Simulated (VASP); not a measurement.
These are PBE GGA, VASP's PBE PAW potentials (set 64) (plane waves; VASP) values and carry that method's errors.

VASP ran on this input.

**INCAR**
```
PREC = Accurate
LMAXMIX = 6
NELM = 100   # most electronic steps
EDIFF = 1E-09
EDIFFG = -0.005   # ionic stop
GGA = PE   # PBE
LASPH = .TRUE.   # aspherical one-centre terms
ISIF = 3
SIGMA = 0.272   # width (eV)
ISMEAR = 1
ALGO = Normal   # blocked Davidson
NSW = 50
LWAVE = .FALSE.
IBRION = 2   # conjugate gradients
LREAL = .FALSE.   # projection in real space or not
SYSTEM = Ir
ENCUT = 420
LCHARG = .FALSE.
```

File POSCAR:
```
Ir
1
    0.0000000000     1.9130910000     1.9130910000
    1.9130910000     0.0000000000     1.9130910000
    1.9130910000     1.9130910000     0.0000000000
Ir
1
Direct
  0.0000000000   0.0000000000   0.0000000000
```

KPOINTS:
```
K-points
0
gamma
 17 17 17
```

POTCAR, in this order: Ir (PBE.64 set). Program: vasp_std.

Output of the run:

File OSZICAR:
```
       N       E                     dE             d eps       ncg     rms          rms(c)
DAV:   1     0.311077835177E+02    0.31108E+02   -0.39745E+03  2904   0.859E+02
DAV:   2    -0.889298786025E+01   -0.40001E+02   -0.37294E+02  2680   0.181E+02
DAV:   3    -0.937943481412E+01   -0.48645E+00   -0.48544E+00  3848   0.267E+01
DAV:   4    -0.938196715499E+01   -0.25323E-02   -0.25320E-02  3320   0.138E+00
DAV:   5    -0.938198295138E+01   -0.15796E-04   -0.15796E-04  3968   0.709E-02    0.156E+01
DAV:   6    -0.892606506320E+01    0.45592E+00   -0.91969E-01  3128   0.134E+01    0.653E+00
DAV:   7    -0.883512633487E+01    0.90939E-01   -0.31683E-01  3464   0.735E+00    0.153E+00
DAV:   8    -0.882995177807E+01    0.51746E-02   -0.19515E-03  2904   0.686E-01    0.656E-01
DAV:   9    -0.882860710439E+01    0.13447E-02   -0.11375E-03  3480   0.554E-01    0.121E-02
DAV:  10    -0.882861338498E+01   -0.62806E-05   -0.44968E-06  3568   0.214E-02    0.680E-03
DAV:  11    -0.882861381032E+01   -0.42534E-06   -0.22690E-07  3704   0.468E-03    0.618E-04
DAV:  12    -0.882861371648E+01    0.93836E-07   -0.78418E-09  3104   0.107E-03    0.773E-05
DAV:  13    -0.882861371427E+01    0.22144E-08   -0.13041E-10  2304   0.959E-05    0.326E-05
DAV:  14    -0.882861371293E+01    0.13383E-08   -0.12279E-11  1608   0.449E-05    0.972E-06
DAV:  15    -0.882861371226E+01    0.67155E-09   -0.19999E-12  1488   0.146E-05
   1 F= -.88286137E+01 E0= -.88295310E+01  d E =-.882861E+01
       N       E                     dE             d eps       ncg     rms          rms(c)
DAV:   1    -0.102119980292E+02   -0.13834E+01   -0.55817E+01  2816   0.118E+02    0.893E+00
DAV:   2    -0.870070240640E+01    0.15113E+01   -0.51095E+00  2848   0.284E+01    0.583E+00
DAV:   3    -0.860721301006E+01    0.93489E-01   -0.37041E-01  3544   0.685E+00    0.369E+00
DAV:   4    -0.860506857531E+01    0.21444E-02   -0.15034E-02  3504   0.724E-01    0.109E+00
DAV:   5    -0.860568564678E+01   -0.61707E-03   -0.14430E-03  3480   0.318E-01    0.105E-01
DAV:   6    -0.860577266883E+01   -0.87022E-04   -0.38344E-05  3744   0.525E-02    0.137E-02
DAV:   7    -0.860577300476E+01   -0.33593E-06   -0.11688E-06  3304   0.732E-03    0.165E-03
DAV:   8    -0.860577313152E+01   -0.12676E-06   -0.47375E-08  3016   0.194E-03    0.148E-04
DAV:   9    -0.860577312304E+01    0.84812E-08   -0.11074E-09  3256   0.294E-04    0.107E-04
DAV:  10    -0.860577312381E+01   -0.76375E-09   -0.12824E-11  1552   0.387E-05
   2 F= -.86057731E+01 E0= -.86071723E+01  d E =0.222841E+00
       N       E                     dE             d eps       ncg     rms          rms(c)
DAV:   1    -0.978781179184E+01   -0.11820E+01   -0.34340E+01  2784   0.932E+01    0.102E+01
DAV:   2    -0.894229253384E+01    0.84552E+00   -0.20973E+00  2832   0.200E+01    0.172E+00
DAV:   3    -0.884833921018E+01    0.93953E-01   -0.40876E-01  3112   0.803E+00    0.852E-01
DAV:   4    -0.884871502424E+01   -0.37581E-03   -0.38747E-03  3560   0.533E-01    0.435E-01
DAV:   5    -0.884952446446E+01   -0.80944E-03   -0.23312E-03  3496   0.378E-01    0.361E-02
DAV:   6    -0.884957969660E+01   -0.55232E-04   -0.39910E-05  3488   0.492E-02    0.564E-03
DAV:   7    -0.884958014211E+01   -0.44552E-06   -0.59188E-07  3544   0.651E-03    0.305E-03
DAV:   8    -0.884958030525E+01   -0.16313E-06   -0.29302E-08  3104   0.133E-03    0.773E-04
DAV:   9    -0.884958035074E+01   -0.45492E-07   -0.25635E-09  2816   0.444E-04    0.236E-05
DAV:  10    -0.884958035239E+01   -0.16480E-08   -0.55321E-11  1528   0.838E-05    0.214E-05
DAV:  11    -0.884958035026E+01    0.21327E-08   -0.82691E-12  1408   0.465E-05    0.281E-06
DAV:  12    -0.884958035218E+01   -0.19221E-08   -0.79041E-13  1392   0.123E-05    0.244E-06
DAV:  13    -0.884958035101E+01    0.11682E-08   -0.10820E-13  1384   0.855E-06    0.114E-06
DAV:  14    -0.884958035044E+01    0.57491E-09    0.16845E-13  1376   0.374E-06
   3 F= -.88495804E+01 E0= -.88506562E+01  d E =-.209666E-01
       N       E                     dE             d eps       ncg     rms          rms(c)
DAV:   1    -0.884987857550E+01   -0.29822E-03   -0.83269E-03  2792   0.148E+00    0.129E-01
DAV:   2    -0.884967865421E+01    0.19992E-03   -0.53036E-04  2872   0.313E-01    0.448E-02
DAV:   3    -0.884965955647E+01    0.19098E-04   -0.94172E-05  3208   0.120E-01    0.169E-02
DAV:   4    -0.884966070817E+01   -0.11517E-05   -0.23479E-06  3480   0.162E-02    0.962E-04
DAV:   5    -0.884966070060E+01    0.75759E-08   -0.33533E-08  3264   0.215E-03    0.427E-04
DAV:   6    -0.884966072203E+01   -0.21433E-07   -0.50185E-09  3440   0.584E-04    0.565E-05
DAV:   7    -0.884966072067E+01    0.13625E-08   -0.14933E-10  1608   0.104E-04    0.165E-05
DAV:   8    -0.884966072253E+01   -0.18630E-08   -0.56380E-12  1376   0.257E-05    0.294E-06
DAV:   9    -0.884966072193E+01    0.59697E-09   -0.68022E-13  1376   0.111E-05
   4 F= -.88496607E+01 E0= -.88507283E+01  d E =-.210470E-01
```

OUTCAR:
```
------------------------ aborting loop because EDIFF is reached ----------------------------------------
  FORCE on cell =-STRESS in cart. coord.  units (eV):
  Direction    XX          YY          ZZ          XY          YZ          ZX
  --------------------------------------------------------------------------------------
  Total       -0.0042750     -0.0042750     -0.0042750     -0.0000000      0.0000000      0.0000000
  in kB       -0.4718372     -0.4718372     -0.4718372     -0.0000000      0.0000000      0.0000000
  external PRESSURE =      -0.4718372 kB  Pullay stress =       0.0000000 kB
  volume of cell :       14.52
      direct lattice vectors                 reciprocal lattice vectors
     0.000000000  1.936163156  1.936163156    -0.258242699  0.258242699  0.258242699
     1.936163156  0.000000000  1.936163156     0.258242699 -0.258242699  0.258242699
     1.936163156  1.936163156  0.000000000     0.258242699  0.258242699 -0.258242699
 POSITION                                       TOTAL-FORCE (eV/Angst)
 -----------------------------------------------------------------------------------
      0.00000      0.00000      0.00000         0.000000     -0.000000      0.000000
 -----------------------------------------------------------------------------------
    total drift:                                0.000000     -0.000000      0.000000
  FREE ENERGIE OF THE ION-ELECTRON SYSTEM (eV)
  ---------------------------------------------------
  free  energy   TOTEN  =        -8.8496607219 eV

  energy  without entropy=       -8.8528633148  energy(sigma->0) =       -8.85072825

 reached required accuracy - stopping structural energy minimisation
```
(Selected blocks of OUTCAR.)

**CONTCAR**
```
Ir
   1.00000000000000
     0.0000000000000000    1.9361631562317145    1.9361631562317145
     1.9361631562317145    0.0000000000000000    1.9361631562317145
     1.9361631562317145    1.9361631562317145    0.0000000000000000
  Ir
     1
Direct
     0.0000000000000000    0.0000000000000000    0.0000000000000000
```

OUTCAR:
```
 val. band max:        9.8351005180   @ k =   0.2941   0.1765   0.0000

 cond. band min:       9.8997406846   @ k =   0.2941   0.2353   0.0000


 Fermi energy:         9.8908207711

 k-point     1 :       0.0000    0.0000    0.0000
  band No.  band energies     occupation
      1      -0.8789      2.00000
      2       6.2267      2.00000
      3       6.2267      2.00000
      4       6.2267      2.00000
      5       8.8057      2.00000
      6       8.8057      2.00000
      7      24.3396      0.00000
      8      29.7712      0.00000

 k-point     2 :       0.0588    0.0000    0.0000
  band No.  band energies     occupation
      1      -0.7290      2.00000
      2       6.1479      2.00000
      3       6.2914      2.00000
      4       6.2914      2.00000
      5       8.7647      2.00000
      6       8.7647      2.00000
      7      24.5957      0.00000
      8      28.9581      0.00000

 k-point     3 :       0.1176    0.0000    0.0000
  band No.  band energies     occupation
      1      -0.2960      2.00000
      2       5.9492      2.00000
      3       6.4574      2.00000
      4       6.4574      2.00000
      5       8.6800      2.00000
      6       8.6800      2.00000
      7      25.2894      0.00000
      8      27.4022      0.00000

 k-point     4 :       0.1765    0.0000    0.0000
  band No.  band energies     occupation
      1       0.3608      2.00000
      2       5.7382      2.00000
      3       6.6294      2.00000
      4       6.6294      2.00000
      5       8.6702      2.00000
      6       8.6702      2.00000
      7      25.6854      0.00000
      8      26.2318      0.00000

 k-point     5 :       0.2353    0.0000    0.0000
  band No.  band energies     occupation
      1       1.1104      2.00000
      2       5.6905      2.00000
      3       6.6712      2.00000
      4       6.6712      2.00000
      5       8.8890      2.00000
      6       8.8890      2.00000
      7      24.0616      0.00000
...
```

Ir is a metal: the "val. band max" and "cond. band min" printed above are only the nearest levels below and above the Fermi energy on this k-mesh, not the edges of a gap. Energy and stress use the plane-wave basis of the starting cell. Unless said otherwise, spin-orbit coupling is left out, though it shifts the bands of the heavy elements here.

The structure comes from a computed database's Ir entry; how it stands against other phases isn't given here. This run relaxes it. Symmetry was kept, so distortions that lower it aren't found. The run is one of a series of settings (EDIFF = 1E-09, EDIFFG = -0.005, ENCUT = 420, IBRION = 2, ISIF = 3, NSW = 50, KPOINTS 17×17×17 Γ-centred mesh against the base run), some of them coarse on purpose.
